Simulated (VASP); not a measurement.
# Y2SeN2 (a cell with a defect) in VASP: single point with r2SCAN

Aim: the single point of Y2SeN2 (a cell with a defect) with r2SCAN.

Everything below comes from runs of VASP 6.6.1. Logs are shortened: lines on timing, memory, paths and dates and some standing lists are left out, and cuts for length are marked.

### Step 1. The structure

The cell holds a defect, 5 atoms: a = 4.509 Å, b = 4.530 Å, c = 6.219 Å, α = 68.22°, β = 69.06°, γ = 90.10°.

The cell was built by a generator and needn't be a form met in nature.

### Step 2. Single point, r2SCAN

POSCAR reads:

```
Y2SeN2
1.0
   -0.0037700000      4.5091610000      0.0119060000
    4.5297400000     -0.0037700000     -0.0195570000
    2.2859740000      2.2387000000     -5.3328300000
N Se Y
2 1 2
Direct
    0.1267310000      0.1520170000      0.7162340000
    0.8573290000      0.8943340000      0.2667900000
    0.9970190000      0.0117520000      0.9898430000
    0.7386010000      0.2198610000      0.5069270000
    0.2458480000      0.7693770000      0.4759160000
```

INCAR.step1 reads:

```
SYSTEM = Y2SeN2
PREC = Accurate
ENCUT = 520
ISMEAR = -5
SIGMA = 0.0151
LREAL = .False.
LASPH = .True.
NELM = 100
LMAXMIX = 4
NBANDS = 27
GGA = PE
ALGO = Normal
EDIFF = 1E-4
LWAVE = .True.
LCHARG = .False.
```

INCAR.step2 reads:

```
SYSTEM = Y2SeN2
PREC = Accurate
ENCUT = 520
EDIFF = 1E-7
ISMEAR = -1
SIGMA = 0.0151
LREAL = .False.
LASPH = .True.
NELM = 100
ALGO = Normal
ISIF = 2
LWAVE = .False.
LCHARG = .False.
LMAXMIX = 4
METAGGA = R2SCAN
LMIXTAU = .True.
LORBIT = 10
NBANDS = 27
ISTART = 1
```

KPOINTS reads:

```
Automatic mesh
0
Gamma
  4 4 4
  0.5 0 0.5
```

Potentials or basis: VASP PAW PBE potentials, release 64 (N, Se, Y_sv).

Launch:

```sh
> cat potpaw_PBE.64/N/POTCAR potpaw_PBE.64/Se/POTCAR potpaw_PBE.64/Y_sv/POTCAR > POTCAR
> cp INCAR.step1 INCAR
> mpirun -np 1 vasp_std > vasp.out
> cp INCAR.step2 INCAR
> mpirun -np 1 vasp_std > vasp.out
```

OUTCAR:

```text
SYSTEM = Y2SeN2
   PREC = Accurate
   ENCUT = 520
   EDIFF = 1E-7
   ISMEAR = -1
   LREAL = .False.
   LASPH = .True.
   NELM = 100
   ISIF = 2
   METAGGA = R2SCAN
   LORBIT = 10
   ISTART = 1

 ion  position               nearest neighbor table
   1  0.127  0.152  0.716-   3 1.46   4 2.49   4 2.56   5 2.58   5 2.62
   2  0.857  0.894  0.267-   3 1.48   4 2.40   5 2.48   5 2.55   4 2.81
   3  0.997  0.012  0.990-   1 1.46   2 1.48   5 3.40   4 3.42   4 3.44   5 3.47   4 3.49   5 3.54
                             5 3.57
   4  0.739  0.220  0.507-   2 2.40   1 2.49   1 2.56   2 2.81   5 3.07   5 3.12   5 3.28   5 3.34
                             3 3.42   3 3.44   3 3.49
   5  0.246  0.769  0.476-   2 2.48   2 2.55   1 2.58   1 2.62   4 3.07   4 3.12   4 3.28   4 3.34
                             3 3.40   3 3.47   3 3.54   3 3.57

  LATTYP: Found a triclinic cell.
 ALAT       =     4.5297837870
 B/A-ratio  =     1.4098151410
 C/A-ratio  =     1.3661174840
 COS(alpha) =     0.0002874976
 COS(beta)  =     0.3591779434
 COS(gamma) =     0.7081268187

  Lattice vectors:

 A1 = (   4.5297400000,  -0.0037700000,  -0.0195570000)
 A2 = (   4.5259700000,   4.5053910000,  -0.0076510000)
 A3 = (   2.2437660000,  -2.2424700000,   5.3132730000)

Analysis of symmetry for initial positions (statically):
=====================================================================
 Subroutine PRICEL returns:
 Original cell was already a primitive cell.

 Routine SETGRP: Setting up the symmetry group for a
 triclinic supercell.

 Subroutine GETGRP returns: Found  1 space group operations
 (whereof  1 operations were pure point group operations)
 out of a pool of  2 trial point group operations.

The static configuration has the point symmetry C_1 .

Analysis of symmetry for dynamics (positions and initial velocities):
=====================================================================
 Subroutine PRICEL returns:
 Original cell was already a primitive cell.

 Routine SETGRP: Setting up the symmetry group for a
 triclinic supercell.

 Subroutine GETGRP returns: Found  1 space group operations
 (whereof  1 operations were pure point group operations)
 out of a pool of  2 trial point group operations.

The dynamic configuration has the point symmetry C_1 .

 Subroutine INISYM returns: Found  1 space group operations
 (whereof  1 operations are pure point group operations),
 and found     1 'primitive' translations

----------------------------------------------------------------------------------------

                                     Primitive cell

[... 112 lines left out ...]
   EFERMI_NEDOS =   21; number of points for ismear=-14 and -15
   IALGO  =     38    algorithm
   IMIX   =      4    mixing-type and parameters
     AMIX     =   0.40;   BMIX     =  1.00
     AMIX_MAG =   1.60;   BMIX_MAG =  1.00
  volume/ion in A,a.u.               =      21.77       146.90
  Fermi-wavevector in a.u.,A,eV,Ry     =   1.152749  2.178380 18.079837  1.328830
  Thomas-Fermi vector in A             =   2.289398
   LORBIT       =     10    0 simple, 1 ext, 2 COOP (PROOUT), +10 PAW based schemes
   METAGGA = R2SCAN    functional components
   LHFCALC =     F    Hartree Fock is set to
   AEXX    =    0.0000 exact exchange contribution
   IVDW    =     0    specifies the selected vdW correction
   LEPSILON=     F    determine dielectric tensor
   LRPA    =     F    only Hartree local field effects (RPA)
 non-spin polarized calculation
  energy-cutoff  :      520.00
  volume of cell :      108.84
 maximum number of plane-waves:      2952
 NGX is ok and might be reduce to    36
   NGX = 17   NGY = 17   NGZ = 23

 number of electron      38.0000001 magnetization

 Free energy of the ion-electron system (eV)
  ---------------------------------------------------
  ext. energy  EPLUGINS =         0.00000000
  ---------------------------------------------------
  free energy    TOTEN  =       -65.80683894 eV

  energy without entropy =      -65.80317787  energy(sigma->0) =      -65.80500840

 E-fermi :   4.0817     XC(G=0):  -9.7705

 val. band max:        4.0686842953   @ k =   0.3750   0.2500   0.3750
 cond. band min:       4.0917332269   @ k =   0.3750   0.5000   0.1250
 fundamental gap:      0.0230489316
 Fermi energy:         4.0816651001

 k-point     1 :       0.1250   -0.0000    0.1250
  band No.  band energies     occupation
      1     -40.8004      2.00000
      2     -40.6033      2.00000
      3     -20.5058      2.00000
      4     -20.4514      2.00000
      5     -20.3665      2.00000
      6     -20.0854      2.00000
[... 709 lines left out ...]
     26       6.8872      0.00000
     27       7.6104      0.00000

 [... further k-points ...]

------------------------ aborting loop because EDIFF is reached ----------------------------------------

  FORCE on cell =-STRESS in cart. coord.  units (eV):
  Direction    XX          YY          ZZ          XY          YZ          ZX
  --------------------------------------------------------------------------------------
  -------------------------------------------------------------------------------------
  Total       -1.5651844     -0.4291749     53.5482299     -0.1512959     -0.6260646     -2.2427048
  in kB      -23.0394654     -6.3174413    788.2282436     -2.2270704     -9.2156514    -33.0125430
  external PRESSURE =     252.9571123 kB  Pullay stress =       0.0000000 kB

 VOLUME and BASIS-vectors are now :
 -----------------------------------------------------------------------------
  energy-cutoff  :      520.00
  volume of cell :      108.84
      direct lattice vectors                 reciprocal lattice vectors
    -0.003770000  4.509161000  0.011906000     0.000586961  0.221525028  0.093246898
     4.529740000 -0.003770000 -0.019557000     0.221172380 -0.000065342  0.094780450
     2.285974000  2.238700000 -5.332830000    -0.000809791  0.000494813 -0.187657102

 POSITION                                       TOTAL-FORCE (eV/Angst)
 -----------------------------------------------------------------------------------
      2.32541      2.17431     -3.82102         0.595294     -0.655791     23.375665
      4.65774      4.45973     -1.43003         2.267810     -0.418657    -20.825393
      2.31223      6.71164     -5.26702        -3.194620      1.105528     -2.411916
      2.15195      4.46450     -2.69886         1.097894     -0.298478     -0.255285
      4.57208      2.17110     -2.55010        -0.766378      0.267398      0.116929
 -----------------------------------------------------------------------------------
    total drift:                                0.000955     -0.000416      0.001039

  FREE ENERGIE OF THE ION-ELECTRON SYSTEM (eV)
  ---------------------------------------------------
  free  energy   TOTEN  =       -65.8068389417 eV

  energy  without entropy=      -65.8031778668  energy(sigma->0) =      -65.80500840

 total charge

# of ion       s       p       d       f       tot
--------------------------------------------------
    1        1.337   2.636   0.000   0.000   3.973
    2        1.336   2.618   0.000   0.000   3.953
    3        1.465   2.554   0.767   0.000   4.786
    4        2.166   6.240   1.139   0.044   9.590
    5        2.162   6.232   1.113   0.041   9.548
--------------------------------------------------
tot          8.466  20.279   3.020   0.085  31.850
```

OSZICAR.step1:

```text
N       E                     dE             d eps       ncg     rms          rms(c)
DAV:   1     0.230808213423E+03    0.23081E+03   -0.19151E+04  1728   0.133E+03
DAV:   2    -0.105044187683E+02   -0.24131E+03   -0.23547E+03  2185   0.318E+02
DAV:   3    -0.322880264913E+02   -0.21784E+02   -0.21534E+02  2871   0.734E+01
DAV:   4    -0.331839753646E+02   -0.89595E+00   -0.89747E+00  2525   0.142E+01
DAV:   5    -0.332067092196E+02   -0.22734E-01   -0.22691E-01  2575   0.192E+00    0.357E+01
DAV:   6    -0.276583946165E+02    0.55483E+01   -0.93016E+01  2290   0.381E+01    0.363E+01
DAV:   7    -0.254364564168E+02    0.22219E+01   -0.15038E+01  2165   0.133E+01    0.207E+01
DAV:   8    -0.253237620772E+02    0.11269E+00   -0.10103E+00  2224   0.475E+00    0.562E+00
DAV:   9    -0.252960016579E+02    0.27760E-01   -0.97208E-02  2424   0.175E+00    0.449E-01
DAV:  10    -0.252974164241E+02   -0.14148E-02   -0.25872E-02  2208   0.669E-01    0.256E-01
DAV:  11    -0.252975906283E+02   -0.17420E-03   -0.25227E-03  2280   0.267E-01    0.945E-02
DAV:  12    -0.252973806609E+02    0.20997E-03   -0.35629E-04  1728   0.108E-01    0.428E-02
DAV:  13    -0.252973408506E+02    0.39810E-04   -0.33907E-05  1134   0.367E-02
   1 F= -.25297341E+02 E0= -.25297341E+02  d E =0.000000E+00
```

Wall time 4.7 min (1 thread of Intel Xeon Platinum 8488C (Sapphire Rapids), shared host); peak memory 0.32 GiB.

Results:

```yaml
Free_energy: -65.8068 eV
Pressure: 25.3 GPa
Largest_force: 23.392 eV/Å
Band_gap_on_the_k_mesh: none (metal or under the smearing width)
Valence_electrons_inside_the_program's_atomic_spheres: N 3.97, 3.95; Se 4.79; Y 9.59, 9.55
```

Forces in eV/Å, atoms in the order of the input:
```
N     0.595  -0.656  23.376
N     2.268  -0.419 -20.825
Se   -3.195   1.106  -2.412
Y     1.098  -0.298  -0.255
Y    -0.766   0.267   0.117
```

Stress tensor (GPa, compression positive):
```
-2.30 -0.22 -3.30
-0.22 -0.63 -0.92
-3.30 -0.92 78.82
```

Levels at points of the mesh, in eV from the Fermi level:
```
           k point  band 16  band 17  band 18  band 19  band 20  band 21  band 22  band 23
(0.12, 0.00, 0.12)    -5.13    -2.60    -0.84    -0.04     0.39     0.87     1.26     2.49
```

Caveat: the k mesh is coarse (spacing up to 0.38 Å⁻¹), so the values aren't converged; so large a pressure means that the cell lies far from this level's equilibrium, or that cutoff or potentials fall short; the potentials were made for another functional, which shifts forces and pressure; tetrahedron occupations give inexact forces and stress in metals.
